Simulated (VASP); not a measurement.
# From VASP inputs to the unnamed code: TlAs (rocksalt)

INCAR

```
EDIFF = 1E-7
SIGMA = 0.02
LWAVE = .FALSE.
IBRION = 2
NELM = 120
EDIFFG = -5E-3
GGA = PS
LCHARG = .FALSE.
LREAL = .FALSE.
NSW = 40
NBANDS = 16
PREC = Accurate
ENCUT = 600
ISMEAR = -1
LASPH = .TRUE.
ISIF = 3
```

KPOINTS

```
KPOINTS created by Atomic Simulation Environment
0
Gamma
6 6 6
0 0 0
```

POSCAR

```
Tl As
 1.0000000000000000
    -0.0000000000000000    2.9533395771697206    2.9533395771697206
     2.9533395771697206    0.0000000000000000    2.9533395771697206
     2.9533395771697206    2.9533395771697206   -0.0000000000000000
 Tl  As
   1   1
Cartesian
  0.0000000000000000  0.0000000000000000 -0.0000000000000000
  2.9533395771697202  2.9533395771697202  2.9533395771697202
```

VASP ran with the recommended PBE PAW datasets (18 valence electrons in the cell).

**Question.** Write an unnamed-code input for this cell and level of theory.

**Answer.** 

```yaml
crystal:
  lattice:
    - [0.0, 2.9533395772, 2.9533395772]
    - [2.9533395772, 0.0, 2.9533395772]
    - [2.9533395772, 2.9533395772, 0.0]
  atoms:
    - { symbol: Tl, position: [0.0, 0.0, 0.0] }
    - { symbol: As, position: [0.5, 0.5, 0.5] }
kpoints:
  mp_grid: { grid: [6, 6, 6] }
hamiltonian:
  xc: pbesol
scf:
  occupations: { method: fermi_dirac, width: 0.02 }
relax:
  f_tol: 0.005
  cell: {}
```

Other inputs would serve too.

```csv
,VASP,unnamed code
relaxed cell vector lengths,"4.091, 4.091, 4.091 Å","4.089, 4.089, 4.089 Å"
relaxed cell volume,48.41 Å³,48.34 Å³
```

Datasets and cutoffs are each program's own. VASP's cell holds 18 valence electrons and the unnamed code's 28.

Run time: the PBEsol relaxation behind this (2 atoms in its input) needed 21 s of wall time on one MPI rank of Intel Xeon Platinum 8488C. Launch command: `mpirun -np 1 vasp_std`. The host was shared, so the time is rough.
